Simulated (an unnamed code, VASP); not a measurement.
**ZnCl2 in two plane-wave programs**

Wanted: the spread between two codes on one cell, functional and k mesh. The cell is generated by rule, not measured, and may not be a known phase. The structure shown is the start of the unnamed-code relaxation below; VASP solves that cell, so the two are compared at the walk's first step.

Main program and level: unnamed code; plane waves, with VASP 6.6.1 beside it; PBE with D3(BJ).

The structure was built from a prototype and need not be the compound's stable phase.

## Step 1: Starting point

Symmetry: P-3m1, No. 164, trigonal system. The conventional cell has a = 3.560 Å, b = 3.560 Å, c = 5.900 Å, α = 90.00°, β = 90.00°, γ = 120.00°. Nearest to Cl lie 3 Zn at 2.46 Å. Nearest to Zn lie 6 Cl at 2.46 Å. Farther neighbours and most contacts between anions are not listed.

## Step 2: unnamed code: relaxation, PBE with D3(BJ)

The unnamed code runs on its default PAW (the set named soft_2) files.

The two programs are compared at the cell with which this relaxation starts, whose forces are those of its first step.

File input.yaml:

```yaml
crystal:
  lattice:
    - [3.56, 0.0, 0.0]
    - [-1.78, 3.0830504375, 0.0]
    - [0.0, 0.0, 5.9]
  atoms:
    - { symbol: Cl, position: [0.3333333333, 0.6666666667, 0.0] }
    - { symbol: Zn, position: [0.0, 0.0, 0.2288135593] }
    - { symbol: Cl, position: [0.6666666667, 0.3333333333, 0.4576271186] }
kpoints:
  mp_grid: { grid: [8, 8, 4] }
scf:
  occupations: { method: fixed }
  max_iter: 120
hamiltonian:
  xc: pbe
  dispersion: d3bj
output: {}
relax:
  f_tol: 0.01
  max_steps: 40
  cell: { fix: [a, b, angles] }
```

Run with:

```
dft run input.yaml --threads 4 --pin off --max-ram 8192MiB --backend cpu --events-out ev --progress --plain --runs-dir out
```

Numbers of over 12 decimals in the logs are rounded to 6 here.

Log:

```text
Engine: dft, aarch64-unknown-linux-gnu
Pseudopotentials: kind: paw
Pseudopotential: Cl, paw, valence charge 7, recommended cutoff 420 eV (normal), Cl.paw
Pseudopotential: Zn, paw, valence charge 12, recommended cutoff 420 eV (normal), Zn.paw
Functional definition: PBE
  parameter kappa = 0.804
  parameter beta = 0.066725
  exchange = pbe_x(kappa = kappa, mu = beta*pi^2/3)
  correlation = pbe_c(beta = beta)
Crystal: 3 atoms, lattice volume = 64.756 Å³
Basis set: ecut = 420 eV, 1285 PW (Γ), exchange–correlation on 48×48×80 points (8 copies of the dense FFT grid, shifted against one another)
Bands: 17, of which v1, the nominal top of the filled ones, is band 13 counted from 1 (12 counted from 0)
Symmetry: 12 space group operations
Space group: P-3m1 (ITA 164), of the structure as read, at distance tolerance 4.0e-5 Å
k-points: 35 of 256
Non-local potential: Cl, projectors of the file, l = 0: 2, l = 1: 2, l = 2: 2
Non-local potential: Zn, projectors of the file, l = 0: 2, l = 1: 2, l = 2: 3, l = 3: 1
PAW form: soft (Blöchl's): semilocal exchange-correlation on the pseudo side does not see the compensation charge
PAW one-centre angular grid: Cl, 110 points (default); XC on 64 Gauss nodes
PAW one-centre angular grid: Zn, 590 points (default); XC on 64 Gauss nodes
Initial density: superposition of atomic densities (neutral atoms: chi_scale 0, normalization atom), corrected by the library's trained network
Initial wavefunctions: pseudopotential atomic-orbital guess
Functional: x = pbe(κ = 0.804, μ = 0.219515), c = pbe(β = 0.066725)
SCF iter   1: F=—  HF=-5481.952492 eV  |F-HF|=—  |Δ(HF+E_count)|=         —  Δρ=1.37e-3  dr2=1.08e-3  ethr=1.77e-3  ⟨swp⟩=5.1  Hψ=2844  notcnv=0  defer=64
preconditioner: auto → Resta (q_TF=auto, 2.343 Å⁻¹)  ε∞=4.5  [insulator: Δε(μ)=4.285 eV  Ē_g=12.632 eV  n_scr=22 (ndim 8)  ℏωp=23.5 eV  f_vac=0.100  ε∞_Penn≈4.5]
SCF iter   2: F=—  HF=-5481.952183 eV  |F-HF|=—  |Δ(HF+E_count)|=   3.09e-4  Δρ=4.05e-4  dr2=9.89e-5  ethr=4.15e-6  ⟨swp⟩=2.0  Hψ=1393  notcnv=0  defer=70
SCF iter   3: F=—  HF=-5481.952163 eV  |F-HF|=—  |Δ(HF+E_count)|=   2.03e-5  Δρ=3.50e-4  dr2=5.92e-5  ethr=3.80e-7  ⟨swp⟩=2.0  Hψ=980  notcnv=0  defer=65
SCF iter   4: F=—  HF=-5481.952173 eV  |F-HF|=—  |Δ(HF+E_count)|=   1.00e-5  Δρ=7.21e-5  dr2=2.81e-6  ethr=2.28e-7  ⟨swp⟩=2.0  Hψ=980  notcnv=0  defer=70
SCF iter   5: F=—  HF=-5481.952173 eV  |F-HF|=—  |Δ(HF+E_count)|=   2.52e-7  Δρ=3.41e-5  dr2=7.75e-7  ethr=1.08e-8  ⟨swp⟩=2.5  Hψ=902  notcnv=0  defer=70
SCF iter   6: F=-5481.952174 eV  HF=-5481.952174 eV  |F-HF|=1.04e-8  |Δ(HF+E_count)|=   6.51e-7  Δρ=8.59e-6  dr2=6.96e-8  ethr=3.85e-10  ⟨swp⟩=3.0  Hψ=2608  notcnv=0
SCF 1 converged in 6 iterations: F = -5481.952174 eV  dr2 = 6.96e-8
  greatest PAW one-centre occupation: 0.990 electrons in one spin orbital (limit 2), on the Zn atom at site 1 (counted from 0), in its partial waves of l = 2
relax step   1: F+E_penalty+E_count = -5481.95217387 eV  Δ(F+E_penalty+E_count) = +0.000e0 eV  max|allowed force component| = 1.825e-1 eV/Å  Δτ_max = 0.0000 Å  P = +0.561 GPa  Ω = 64.756 Å³  fix = [a, b, alpha, beta, gamma]  reactions: a +0.422, b +0.422 GPa  (6 SCF iters, dr2 threshold 1.00e-7 eV, accepted)
[...]
relax step   2: F+E_penalty+E_count = -5481.95679589 eV  Δ(F+E_penalty+E_count) = -4.622e-3 eV  max|allowed force component| = 1.823e-2 eV/Å  Δτ_max = 0.0349 Å  P = -0.161 GPa  Ω = 64.177 Å³  energy of the carried Pulay correction = +1.798e-4 eV  fix = [a, b, alpha, beta, gamma]  reactions: a -0.171, b -0.171 GPa  (6 SCF iters, dr2 threshold 3.00e-7 eV, accepted)
[...]
relax step   3: F+E_penalty+E_count = -5481.95685188 eV  Δ(F+E_penalty+E_count) = -5.599e-5 eV  max|allowed force component| = 2.377e-3 eV/Å  Δτ_max = 0.0014 Å  P = -0.091 GPa  Ω = 64.145 Å³  energy of the carried Pulay correction = +1.897e-4 eV  fix = [a, b, alpha, beta, gamma]  reactions: a -0.117, b -0.117 GPa  (4 SCF iters, dr2 threshold 5.11e-8 eV, accepted)
[...]
relax step   4: F+E_penalty+E_count = -5481.95667355 eV  Δ(F+E_penalty+E_count) = +1.783e-4 eV  max|allowed force component| = 2.341e-3 eV/Å  Δτ_max = 0.0000 Å  P = -0.092 GPa  Ω = 64.145 Å³  fix = [a, b, alpha, beta, gamma]  reactions: a -0.117, b -0.117 GPa  stress off target by 4.27e-2 GPa on what of the cell is left free  SCF on the basis re-selected at this cell (its energy is not comparable with the rows above)  (6 SCF iters)
basis re-selected at this cell: Δ(F+E_penalty+E_count) = +1.783e-4 eV, ΔP = -0.001 GPa vs the last step (what re-selecting the basis moved, of the pressure what is left beyond the Pulay correction that the steps carried, after the strain that the cell walked since its last selection, with what the two solves' SCF thresholds leave and, on support functions, any second-order correction that the steps lacked; it is no m [...]
SCF converged after 6 iterations
Free energy (F): -5481.956674 eV
Harris-Foulkes:  -5481.956674 eV  (|F-HF|=9.09e-12)
Internal energy: -5481.956674 eV  (E = F + TS)
E sigma→0 (E₀):  -5481.956674 eV
Fermi energy:    3.067373 eV
--- Per-component energies (eV) ---
  E_band       = -41.750023
  E_kinetic    = 453.007869
  E_local      = -2734.815664  (includes V_loc(G=0)·N_el)
  E_nonlocal   = 676.586784
  E_hartree    = 1128.644618
  E_xc         = -349.991647
  E_vxc        = -294.263046  (∫ρ·V_xc dr)
  E_paw        = -3151.656127  (= ΣΔE_a)
  E_vpaw       = -399.555070  (= ΣTr[D̂ρ^β])
  E_aug_tail   = -0.000190  (compensation charges beyond the density's cutoff)
  E_ewald      = -1503.027046
  E_disp       = -0.705270  (pairwise vdW)
  E_smearing   = -0.000000  (= −TS)
  E_closure    = 0.000000  (closes the sum)
  Σ components = -5481.956674   (vs F -5481.956674, Δ=0.00e0)
--- Forces (eV/Å), atoms counted from 1 ---
  atom   1  Cl     0.00000000    -0.00000000     0.00234119
  atom   2  Zn     0.00000000     0.00000000     0.00000000
  atom   3  Cl    -0.00000000     0.00000000    -0.00234119
  max |Σ_I F_I| component: 1.85e-17 eV/Å
--- Stress (GPa, compression-positive) ---
       -0.117150       0.000000       0.000000
        0.000000      -0.117150      -0.000000
        0.000000      -0.000000      -0.042721
  P = ⅓ Tr σ = -0.0923 GPa (-0.923 kbar)
--- Relaxed structure (3 steps of the walk, 3 accepted, 1 SCFs on fresh bases) ---
  F+E_penalty+E_count = -5481.95667355 eV   max|allowed force component| = 2.341e-3 eV/Å   (the final SCF, on the basis selected at the relaxed cell)
  cell:  # Å, volume = 64.1449 Å³
    - [3.560000, 0, 0]
    - [-1.780000, 3.083050, 0]
    - [0, 0, 5.844290]
  atoms:
    - { symbol: Cl, position: [0.333333, 0.666667, -0.00567791] }
    - { symbol: Zn, position: [0, 0, 0.228814] }
    - { symbol: Cl, position: [0.666667, 0.333333, 0.463305] }
```

Wall time 2.8 s (4 threads of Arm Neoverse V1, shared host); peak memory 0.37 GiB.

## Step 3: VASP: single point, PBE with D3(BJ), start cell

The same cell, functional and mesh now go to VASP, with its own data sets.

Lines of VASP's logs that name or quote its potential files are left out.

File INCAR:

```
SYSTEM = ZnCl2
PREC = Accurate
ENCUT = 400
EDIFF = 1E-06
NELM = 120
ISMEAR = 0
SIGMA = 0.01
LREAL = .FALSE.
ALGO = Normal
GGA = PE
IVDW = 12
NBANDS = 19
LORBIT = 11
LWAVE = .FALSE.
LCHARG = .FALSE.
ISIF = 2
LASPH = .TRUE.
GGA_COMPAT = .FALSE.
EFERMI = MIDGAP
```

File POSCAR:

```
ZnCl2
1.0
    3.5600000000      0.0000000000      0.0000000000
   -1.7800000000      3.0830500000      0.0000000000
    0.0000000000      0.0000000000      5.9000000000
Cl Zn
2 1
Direct
    0.3333333874      0.6666667748      0.0000000000
    0.6666666126      0.3333332252      0.4576271186
    0.0000000000      0.0000000000      0.2288135593
```

File KPOINTS:

```
Automatic mesh
0
Gamma
8 8 4
0 0 0
```

Potentials, in the order of the species: Cl and Zn (PBE family, release 64).

Run with:

```
mpirun -np 1 vasp_std
```

Log:

```text
[banner, memory and clock lines left out]
running    1 mpi-ranks, on    1 nodes
 distrk:  each k-point on    1 cores,    1 groups
 distr:  one band on    1 cores,    1 groups

 POSCAR found type information on POSCAR ClZn
 POSCAR found :  2 types and       3 ions
 LDA part: xc-table for (Slater+PW92), standard interpolation
 POSCAR, INCAR and KPOINTS ok, starting setup
 FFT: planning ... GRIDC
 FFT: planning ... GRID_SOFT
 FFT: planning ... GRID
 WAVECAR not read
 entering main loop
       N       E                     dE             d eps       ncg     rms          rms(c)
DAV:   1     0.173139535986E+03    0.17314E+03   -0.10799E+04  1330   0.123E+03
DAV:   2     0.769887389398E+01   -0.16544E+03   -0.15801E+03  1490   0.284E+02
DAV:   3    -0.820464439732E+01   -0.15904E+02   -0.15823E+02  1558   0.945E+01
DAV:   4    -0.848300488421E+01   -0.27836E+00   -0.27809E+00  1742   0.135E+01
DAV:   5    -0.848702994396E+01   -0.40251E-02   -0.40246E-02  1666   0.155E+00    0.749E+00
DAV:   6    -0.801078683322E+01    0.47624E+00   -0.78039E-01  1729   0.355E+01    0.559E+00
DAV:   7    -0.798607350815E+01    0.24713E-01   -0.52369E-01  1597   0.544E+00    0.240E+00
DAV:   8    -0.798411476550E+01    0.19587E-02   -0.68203E-02  1751   0.455E+00    0.468E-01
DAV:   9    -0.798331667612E+01    0.79809E-03   -0.13434E-02  1688   0.354E+00    0.160E-01
DAV:  10    -0.798335624784E+01   -0.39572E-04   -0.18501E-03  1808   0.664E-01    0.509E-02
DAV:  11    -0.798340801388E+01   -0.51766E-04   -0.40591E-04  1702   0.544E-01    0.350E-02
DAV:  12    -0.798340902173E+01   -0.10079E-05   -0.20048E-04  1751   0.279E-01    0.192E-02
DAV:  13    -0.798341066085E+01   -0.16391E-05   -0.19936E-05  1544   0.330E-02    0.703E-03
DAV:  14    -0.798341076746E+01   -0.10661E-06   -0.24221E-06  1441   0.233E-02
   1 F= -.86817166E+01 E0= -.86817166E+01  d E =0.000000E+00
```

OUTCAR, selected parts (step 3):

```text
ion  position               nearest neighbor table
   1  0.333  0.667  0.000-   3 2.46   3 2.46   3 2.46
   2  0.667  0.333  0.458-   3 2.46   3 2.46   3 2.46
   3  0.000  0.000  0.229-   2 2.46   1 2.46   2 2.46   1 2.46   2 2.46   1 2.46

  LATTYP: Found a hexagonal cell.
 ALAT       =     3.5600000000
 C/A-ratio  =     1.6573033708

 Subroutine GETGRP returns: Found 12 space group operations
 (whereof  6 operations were pure point group operations)

The static configuration has the point symmetry C_3v.
 The point group associated with its full space group is D_3d.

 Found     35 irreducible k-points:

   k-points           NKPTS =     35   k-points in BZ     NKDIM =     35   number of bands    NBANDS=     19

   dimension x,y,z NGX =    24 NGY =   24 NGZ =   40
   dimension x,y,z NGXF=    48 NGYF=   48 NGZF=   80

   ENCUT  =  400.0 eV  29.40 Ry    5.42 a.u.   5.81  5.81  9.62*2*pi/ulx,y,z

   NELECT =      26.0000    total number of electrons

 k-points in reciprocal lattice and weights: Automatic mesh
   0.00000000  0.00000000  0.00000000       0.004
   0.12500000  0.00000000  0.00000000       0.023
   0.25000000  0.00000000  0.00000000       0.023
   0.37500000  0.00000000  0.00000000       0.023
   0.50000000  0.00000000  0.00000000       0.012
   0.12500000  0.12500000  0.00000000       0.023
   0.25000000  0.12500000  0.00000000       0.047
   0.37500000  0.12500000  0.00000000       0.047
   0.25000000  0.25000000  0.00000000       0.023
[...]
0.25000000  0.25000000  0.50000000       0.023
   0.37500000  0.25000000  0.50000000       0.023

 average (electrostatic) potential at core
       1 -93.6458       2 -93.6458       3 -36.9801

 E-fermi :   2.3096

 k-point     1 :       0.0000    0.0000    0.0000
  band No.  band energies     occupation
    ...
      9      -0.3088      2.00000
     10      -0.3088      2.00000
     11      -0.0700      2.00000
     12       0.0882      2.00000
     13       0.0882      2.00000
     14       4.4506      0.00000
     15       6.7470      0.00000
     16       9.4769      0.00000
     17       9.4769      0.00000
     18      11.1148      0.00000
    ...

 k-point     2 :       0.1250    0.0000    0.0000
  band No.  band energies     occupation
    ...
      9      -0.9851      2.00000
     10      -0.5556      2.00000
     11      -0.3112      2.00000
     12      -0.0346      2.00000
     13       0.1376      2.00000
     14       5.0322      0.00000
     15       7.3655      0.00000
     16       8.6817      0.00000
     17       9.7499      0.00000
     18      11.5393      0.00000
    ...

 k-point     3 :       0.2500    0.0000    0.0000
  band No.  band energies     occupation
    ...
      9      -2.0246      2.00000
     10      -1.1464      2.00000
     11      -1.0189      2.00000
     12      -0.0298      2.00000
     13       0.1440      2.00000
     14       5.6257      0.00000
     15       7.6068      0.00000
     16       9.1000      0.00000
     17      10.1199      0.00000
     18      10.5612      0.00000
    ...

 Edisp (eV)   -0.69831

  Total       0.13684     0.13684     0.30736     0.00000    -0.00000     0.00000
  in kB       3.38576     3.38576     7.60462     0.00000    -0.00000     0.00000
  external pressure =        4.79 kB  Pullay stress =        0.00 kB

  energy-cutoff  :      400.00
  volume of cell :       64.76
      direct lattice vectors                 reciprocal lattice vectors
     3.560000000  0.000000000  0.000000000     0.280898876  0.162177065  0.000000000
    -1.780000000  3.083050000  0.000000000     0.000000000  0.324354130  0.000000000
     0.000000000  0.000000000  5.900000000     0.000000000  0.000000000  0.169491525

 POSITION                                       TOTAL-FORCE (eV/Angst)
 -----------------------------------------------------------------------------------
      0.00000      2.05537      0.00000        -0.000000      0.000000     -0.200393
      1.78000      1.02768      2.70000         0.000000     -0.000000      0.200393
      0.00000      0.00000      1.35000        -0.000000     -0.000000      0.000000
 -----------------------------------------------------------------------------------
    total drift:                               -0.000000     -0.000000      0.000161

  FREE ENERGIE OF THE ION-ELECTRON SYSTEM (eV)
  ---------------------------------------------------
  free  energy   TOTEN  =        -8.6817166032 eV

  energy  without entropy=       -8.6817166032  energy(sigma->0) =       -8.68171660

 total charge
# of ion       s       p       d       tot
------------------------------------------
    1        1.604   3.521   0.000   5.125
    2        1.604   3.521   0.000   5.125
    3        0.409   0.356   9.849  10.614
--------------------------------------------------
tot          3.617   7.398   9.849  20.864

[... 3 further parts left out ...]
```

The run ends at a pressure of 0.48 GPa, with forces up to 0.20 eV/Å.

## Step 4: Differences

Known differences besides the potentials themselves: fixed occupations in the unnamed code, narrow Gaussian smearing in VASP; the cutoff is 420 eV in the unnamed code and 400 eV in VASP. Total energies have different zeros and are not compared.

Forces (eV/Å; atoms numbered as in POSCAR):

| atom | unnamed code x, y, z | VASP x, y, z |
| --- | --- | --- |
| Cl1 | 0.000, 0.000, -0.182 | 0.000, 0.000, -0.200 |
| Cl2 | 0.000, 0.000, 0.182 | 0.000, 0.000, 0.200 |
| Zn3 | 0.000, 0.000, 0.000 | 0.000, 0.000, 0.000 |

The forces differ by 8.4 meV/Å r.m.s., which is 8.9 % of the r.m.s. force of 0.094 eV/Å (both taken over all components).

## Step 5: Outcome

```
r.m.s. force difference (single point, PBE with D3(BJ), start cell) : 8.4 meV/Å
```

In words: The r.m.s. force difference is 8.4 meV/Å (single point, PBE with D3(BJ), start cell), within the 12 meV/Å picked in this series as the mark of a large difference. How closely two codes agree says nothing of how well the functional describes the real material.

[Lines on the potential files, build, host, timing and source positions are cut from VASP's logs without a mark.]

[Logs are printed without paths, hosts, clocks, repeated set-up lines and the standing remarks that a program may print on its own settings, such as how far it seeks lower states.]

[Hosts, paths, dates, database ids (printed as entryN), source tags and the programs' standing remarks are cut or masked in the printed files.]

[VASP runs that did not converge can be left out without a line of their own.]
